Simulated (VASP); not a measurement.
Method: HSE06 screened hybrid, VASP's PBE PAW potentials (set 64) (plane waves; VASP).

A VASP calculation is set up with these files.

### INCAR
```
AEXX = 0.25
ALGO = All
EDIFF = 1E-6
ENCUT = 520
GGA = PE
HFSCREEN = 0.2
ISMEAR = 0
ISPIN = 2
ISYM = 0
LASPH = .TRUE.
LCHARG = .FALSE.
LHFCALC = .TRUE.
LORBIT = 10
LREAL = .FALSE.
LWAVE = .FALSE.
MAGMOM = 1
NELM = 200
NUPDOWN = 1
PREC = Normal
PRECFOCK = Fast
SIGMA = 0.01
SYSTEM = H atom
```

File POSCAR:
```
H atom
1
   12.0000000000     0.0000000000     0.0000000000
    0.0000000000    12.5000000000     0.0000000000
    0.0000000000     0.0000000000    13.0000000000
H
1
Direct
  0.0000000000   0.0000000000   0.0000000000
```

File KPOINTS:
```
K-points
0
G
 1 1 1
0 0 0
```

POTCAR, in this order: H (PBE.64 set). Program: vasp_gam. Read from the step before: WAVECAR.

The resulting files:

File OUTCAR:
```
 ion  position               nearest neighbor table
   1  0.000  0.000  0.000-
 Subroutine IBZKPT returns following result:
 Found      1 irreducible k-points:

 Following reciprocal coordinates:
            Coordinates               Weight
  0.000000  0.000000  0.000000      1.000000
 Subroutine IBZKPT_HF returns following result:
   k-points           NKPTS =      1   k-points in BZ     NKDIM =      1   number of bands    NBANDS=      5
   number of dos      NEDOS =    301   number of ions     NIONS =      1
   total plane-waves  NPLWV = 392000
   dimension x,y,z NGX =    70 NGY =   70 NGZ =   80
   dimension x,y,z NGXF=   140 NGYF=  140 NGZF=  160
   ions per type =               1
   PREC   = normal    normal or accurate (medium, high low for compatibility)
   ISTART =      1    job   : 0-new  1-cont  2-samecut
   ICHARG =      0    charge: 1-file 2-atom 10-const
   ISPIN  =      2    spin polarized calculation?
   LNONCOLLINEAR =      F non collinear calculations
   LSORBIT =      F    spin-orbit coupling
   INIWAV =      1    electr: 0-lowe 1-rand  2-diag
   ENCUT  =  520.0 eV  38.22 Ry    6.18 a.u.  22.31 23.24 24.17*2*pi/ulx,y,z
   NELM   =    200;   NELMIN=  2; NELMDL=  0     # of ELM steps
   EDIFF  = 0.1E-05   stopping-criterion for ELM
   LREAL  =      F    real-space projection
   NLSPLINE    = F    spline interpolate recip. space projectors
   LMAXMIX     =    2 max onsite mixed and CHGCAR
   VOSKOWN=      0    Vosko Wilk Nusair interpolation
   EDIFFG = 0.1E-04   stopping-criterion for IOM
   NSW    =      0    number of steps for IOM
   NBLOCK =      1;   KBLOCK =      1    inner block; outer block
   IBRION =     -1    ionic relax: 0-MD 1-quasi-New 2-CG
   NFREE  =      0    steps in history (QN), initial steepest desc. (CG)
   ISIF   =      0    stress and relaxation
   ISYM   =      0    0-nonsym 1-usesym 2-fastsym
   TEIN   =    0.0    initial temperature
   TEBEG  =    0.0;   TEEND  =   0.0 temperature during run
   SMASS  =  -3.00    Nose mass-parameter (am)
   PSTRESS=    0.0 pullay stress
   NELECT =       1.0000    total number of electrons
   EFERMI =   0.00;   METHOD = LEGACY
   ISMEAR =     0;   SIGMA  =   0.01  broadening in eV -4-tet -1-fermi 0-gaus
   IALGO  =     58    algorithm
   LDIAG  =      T    sub-space diagonalisation (order eigenvalues)
   IMIX   =      4    mixing-type and parameters
     AMIX     =   0.40;   BMIX     =  1.00
     AMIX_MAG =   1.60;   BMIX_MAG =  1.00
     AMIN     =   0.10
   GGA     = PE    functional components
   VOSKOWN =     0    Vosko Wilk Nusair interpolation
   LHFCALC =     T    Hartree Fock is set to
   NKREDX  =     1    reduce k-point grid by
   AEXX    =    0.2500 exact exchange contribution
   HFSCREEN=    0.2000 screening length (either q_TF or 0.3 A-1)
   HFRCUT  =    0.0000 spherical cutoff for potential kernel
   AGGAX   =    0.7500 GGA exchange part
   ALDAC   =    1.0000 LDA correlation
   AGGAC   =    1.0000 GGA correlation
  energy-cutoff  :      520.00
  volume of cell :     1950.00
      direct lattice vectors                 reciprocal lattice vectors
    12.000000000  0.000000000  0.000000000     0.083333333  0.000000000  0.000000000
     0.000000000 12.500000000  0.000000000     0.000000000  0.080000000  0.000000000
     0.000000000  0.000000000 13.000000000     0.000000000  0.000000000  0.076923077
 k-point     1 :   0.0000 0.0000 0.0000  plane waves:   26244
 maximum number of plane-waves:     26244
```

OSZICAR:
```
       N       E                     dE             d eps       ncg     rms           ort
SDA:   1    -0.164934661928E+01   -0.16493E+01    0.00000E+00     5   0.471E-02   0.000E+00
CGA:   2    -0.165090638423E+01   -0.15598E-02   -0.15561E-02     5   0.470E-03   0.306E-04
CGA:   3    -0.165110026745E+01   -0.19388E-03   -0.19226E-03     5   0.150E-03   0.764E-05
CGA:   4    -0.165114760436E+01   -0.47337E-04   -0.47275E-04     5   0.257E-04   0.282E-06
CGA:   5    -0.165115897804E+01   -0.11374E-04   -0.11352E-04     5   0.777E-05   0.120E-06
CGA:   6    -0.165116193244E+01   -0.29544E-05   -0.29518E-05     5   0.556E-06   0.221E-07
CGA:   7    -0.165116210517E+01   -0.17273E-06   -0.17272E-06     5   0.248E-07   0.511E-09
   1 F= -.16511621E+01 E0= -.16511621E+01  d E =-.108907E-16  mag=     1.0000
```

OUTCAR:
```
------------------------ aborting loop because EDIFF is reached ----------------------------------------
  volume of cell :     1950.00
      direct lattice vectors                 reciprocal lattice vectors
    12.000000000  0.000000000  0.000000000     0.083333333  0.000000000  0.000000000
     0.000000000 12.500000000  0.000000000     0.000000000  0.080000000  0.000000000
     0.000000000  0.000000000 13.000000000     0.000000000  0.000000000  0.076923077
 POSITION                                       TOTAL-FORCE (eV/Angst)
 -----------------------------------------------------------------------------------
      0.00000      0.00000      0.00000        -0.000000      0.000000     -0.000000
 -----------------------------------------------------------------------------------
    total drift:                               -0.000000      0.000000     -0.000000
  FREE ENERGIE OF THE ION-ELECTRON SYSTEM (eV)
  ---------------------------------------------------
  free  energy   TOTEN  =        -1.6511621052 eV

  energy  without entropy=       -1.6511621052  energy(sigma->0) =       -1.65116211

  exchange ACFDT corr.  =        -0.00000000  see jH, gK, PRB 81, 115126

 total charge

# of ion       s       p       d       tot
------------------------------------------
    1        0.381   0.000   0.000   0.381

 magnetization (x)

# of ion       s       p       d       tot
------------------------------------------
    1        0.381   0.000   0.000   0.381
```
(Selected blocks of OUTCAR.)

The one electron fills the 1s level, which is the atom's ground state.

The cell is a free atom in a box.
